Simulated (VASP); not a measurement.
OSZICAR of a VASP run on KCl (rock salt):

### OSZICAR
```
       N       E                     dE             d eps       ncg     rms          rms(c)
DAV:   1     0.104419064816E+03    0.10442E+03   -0.69477E+03   696   0.112E+03
DAV:   2    -0.908078831960E+00   -0.10533E+03   -0.97544E+02   916   0.268E+02
DAV:   3    -0.692303014310E+01   -0.60150E+01   -0.59812E+01   892   0.600E+01
DAV:   4    -0.711384036799E+01   -0.19081E+00   -0.19060E+00  1216   0.101E+01
DAV:   5    -0.711481163713E+01   -0.97127E-03   -0.97122E-03   904   0.735E-01    0.316E+00
DAV:   6    -0.681261149691E+01    0.30220E+00   -0.56786E-01   840   0.405E+00    0.259E+00
DAV:   7    -0.679607141395E+01    0.16540E-01   -0.13666E-01   880   0.221E+00    0.151E+00
DAV:   8    -0.680903244311E+01   -0.12961E-01   -0.21218E-02   960   0.123E+00    0.183E-01
DAV:   9    -0.680995242792E+01   -0.91998E-03   -0.14711E-03   908   0.260E-01    0.104E-01
DAV:  10    -0.681064397557E+01   -0.69155E-03   -0.68197E-04   796   0.210E-01    0.124E-02
DAV:  11    -0.681065606320E+01   -0.12088E-04   -0.20925E-05   984   0.333E-02    0.684E-03
DAV:  12    -0.681065967618E+01   -0.36130E-05   -0.59510E-06   856   0.183E-02    0.301E-03
DAV:  13    -0.681065976699E+01   -0.90814E-07   -0.67652E-07   916   0.656E-03
   1 F= -.47807743E+01 E0= -.47807743E+01  d E =-.478077E+01
       N       E                     dE             d eps       ncg     rms          rms(c)
DAV:   1    -0.920608423936E+01   -0.23954E+01   -0.56044E+01   852   0.766E+01    0.113E+01
DAV:   2    -0.710976795486E+01    0.20963E+01   -0.45342E+00   740   0.203E+01    0.385E+00
DAV:   3    -0.670905021092E+01    0.40072E+00   -0.12965E+00  1140   0.975E+00    0.231E+00
DAV:   4    -0.671392492005E+01   -0.48747E-02   -0.77680E-02  1296   0.165E+00    0.128E+00
DAV:   5    -0.672210245432E+01   -0.81775E-02   -0.16051E-02  1228   0.575E-01    0.353E-01
DAV:   6    -0.672348723160E+01   -0.13848E-02   -0.13720E-03  1212   0.267E-01    0.824E-02
DAV:   7    -0.672355171939E+01   -0.64488E-04   -0.68947E-05   876   0.927E-02    0.278E-02
DAV:   8    -0.672354482546E+01    0.68939E-05   -0.16413E-05  1328   0.337E-02    0.660E-03
DAV:   9    -0.672354515754E+01   -0.33208E-06   -0.34500E-07   836   0.622E-03    0.351E-03
DAV:  10    -0.672354524211E+01   -0.84569E-07   -0.11783E-07   716   0.308E-03
   2 F= -.49783839E+01 E0= -.49783839E+01  d E =-.197610E+00
       N       E                     dE             d eps       ncg     rms          rms(c)
DAV:   1    -0.681042926739E+01   -0.86884E-01   -0.32434E+00   856   0.186E+01    0.241E+00
DAV:   2    -0.669463678190E+01    0.11579E+00   -0.27350E-01   836   0.496E+00    0.920E-01
DAV:   3    -0.666871082390E+01    0.25926E-01   -0.86136E-02  1192   0.255E+00    0.656E-01
DAV:   4    -0.666932622803E+01   -0.61540E-03   -0.26595E-03  1228   0.333E-01    0.338E-01
DAV:   5    -0.666985680466E+01   -0.53058E-03   -0.20615E-03  1140   0.233E-01    0.595E-02
DAV:   6    -0.666985594128E+01    0.86338E-06   -0.74188E-05   856   0.968E-02    0.243E-02
DAV:   7    -0.666987188705E+01   -0.15946E-04   -0.12400E-05  1104   0.310E-02    0.117E-02
DAV:   8    -0.666986938751E+01    0.24995E-05   -0.32404E-06  1336   0.151E-02    0.163E-03
DAV:   9    -0.666986917451E+01    0.21300E-06   -0.81486E-08   588   0.315E-03    0.115E-03
DAV:  10    -0.666986931397E+01   -0.13946E-06   -0.99887E-09   556   0.144E-03    0.402E-04
DAV:  11    -0.666986932949E+01   -0.15523E-07   -0.26590E-09   492   0.494E-04
   3 F= -.49884917E+01 E0= -.49884917E+01  d E =-.207717E+00
       N       E                     dE             d eps       ncg     rms          rms(c)
DAV:   1    -0.666490247298E+01    0.49668E-02   -0.35069E-02   852   0.193E+00    0.253E-01
DAV:   2    -0.666365878395E+01    0.12437E-02   -0.29749E-03   848   0.515E-01    0.976E-02
DAV:   3    -0.666337152938E+01    0.28725E-03   -0.90128E-04  1160   0.263E-01    0.745E-02
DAV:   4    -0.666338398116E+01   -0.12452E-04   -0.37537E-05  1264   0.368E-02    0.355E-02
DAV:   5    -0.666339482937E+01   -0.10848E-04   -0.26493E-05  1180   0.281E-02    0.582E-03
DAV:   6    -0.666339446391E+01    0.36546E-06   -0.93249E-07  1116   0.981E-03    0.290E-03
DAV:   7    -0.666339536637E+01   -0.90246E-06   -0.21690E-07   824   0.382E-03    0.117E-03
DAV:   8    -0.666339514961E+01    0.21677E-06   -0.21851E-08   516   0.167E-03    0.204E-04
DAV:   9    -0.666339511987E+01    0.29735E-07   -0.34491E-09   432   0.571E-04
   4 F= -.49885464E+01 E0= -.49885464E+01  d E =-.207772E+00
```

Question: Which electronic solver shows in the log?

Answer: It is blocked Davidson (ALGO = Normal, or the opening steps of other solvers). The INCAR had ALGO = Normal.

Question: Can the final energy be trusted as converged?

Answer: The run converged. It stopped with EDIFF = 1E-7, NELM = 100, NSW = 40 and EDIFFG = -0.01 after 4 ionic steps (PBE GGA, plane waves, VASP's PBE PAW potentials (set 64)). Energy and stress use the plane-wave basis of the starting cell.

The compound is KCl in the rock salt structure. This run relaxes it under an external pressure of 5 GPa, so the F and E0 values in the log are enthalpies, with the pressure–volume term included. At this pressure real KCl takes the CsCl structure, so the rock salt phase here is metastable. Symmetry was kept, so distortions that lower it aren't found.
